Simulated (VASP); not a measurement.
Data:

```
CELL_PARAMETERS angstrom
      0.00000     2.61163     2.68998
      2.68998     0.00000     2.68998
      2.68998     2.61163     0.00000
ATOMIC_POSITIONS crystal
  Mg 0.00000 0.00000 0.00000
  S  0.50000 0.50000 0.50000
```

Level of theory: PBE GGA, VASP's PBE PAW potentials (set 64) (plane waves; VASP). Settings: 480 eV cut-off, 8×8×8 Γ-centred mesh, Gaussian smearing of 0.050 eV, potentials Mg S.

Task: Give the stress tensor in GPa (positive for a compressed cell).

Result: 
```
-4.52   0.00   0.00
 0.00  -2.40   0.00
 0.00   0.00  -4.52
```
The pressure is its mean diagonal, -3.81 GPa.

The compound is MgS in the rock salt structure. This cell was strained or had an atom moved on purpose.
